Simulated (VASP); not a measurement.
Data:

```
CELL_PARAMETERS angstrom
      0.01422     4.19191     4.20193
      4.19191     0.01422     4.20193
      2.10307     2.10307     0.00000
ATOMIC_POSITIONS crystal
  V  0.00000 0.00000 0.00000
  V  0.00000 0.50000 0.00000
  V  0.50000 0.00000 0.00000
  N  0.24303 0.24303 0.51394
  N  0.23733 0.76267 0.50000
  N  0.76267 0.23733 0.50000
  N  0.75697 0.75697 0.48606
  Hf 0.50000 0.50000 0.00000
```

Computed with PBEsol GGA, VASP's PBE PAW potentials (set 64) (plane waves; VASP). Settings: 520 eV cut-off, 7×7×14 Γ-centred mesh, tetrahedra with Blöchl corrections, potentials V_sv N Hf_pv.

Unless said otherwise, spin-orbit coupling is left out, though it shifts the bands of the heavy elements here.

Question: Tabulate the total density of states (states/eV per cell) against energy (eV; zero at the valence-band maximum or, without a gap, the Fermi level), up to 0.70 eV.

Answer: 
(E (eV), DOS (states/eV)): (-9.92, 0.00); (-9.72, 0.00); (-9.43, 0.00); (-9.23, 0.00); (-9.04, 0.01); (-8.74, 0.57); (-8.54, 0.90); (-8.35, 1.23); (-8.15, 1.72); (-7.86, 2.75); (-7.66, 4.69); (-7.46, 4.30); (-7.17, 3.61); (-6.97, 4.29); (-6.77, 3.42); (-6.48, 3.43); (-6.28, 4.03); (-6.09, 9.71); (-5.89, 9.16); (-5.59, 10.6); (-5.40, 7.89); (-5.20, 8.00); (-4.91, 5.47); (-4.71, 4.56); (-4.51, 4.39); (-4.22, 3.60); (-4.02, 2.71); (-3.83, 2.12); (-3.53, 0.88); (-3.33, 0.66); (-3.14, 0.50); (-2.94, 0.53); (-2.65, 0.73); (-2.45, 0.80); (-2.25, 0.99); (-1.96, 1.37); (-1.76, 1.77); (-1.56, 2.02); (-1.27, 2.79); (-1.07, 2.62); (-0.88, 2.92); (-0.58, 4.50); (-0.38, 4.14); (-0.19, 4.27); (0.01, 6.05); (0.30, 7.15); (0.50, 10.4); (0.70, 12.4)The table stops there because only a few empty bands were computed; the metal d states go on to higher energies.
Within 2 eV below the Fermi level the largest weight inside VASP's projection spheres is V d.

The structure was generated: HfV3N4 was put into an ordered model structure (Cmmm), which need not be its known phase. It was relaxed first. The run is not spin-polarised, so no magnetic state was tried. The electron count is odd and the run is not spin-polarised, which forces a metal.
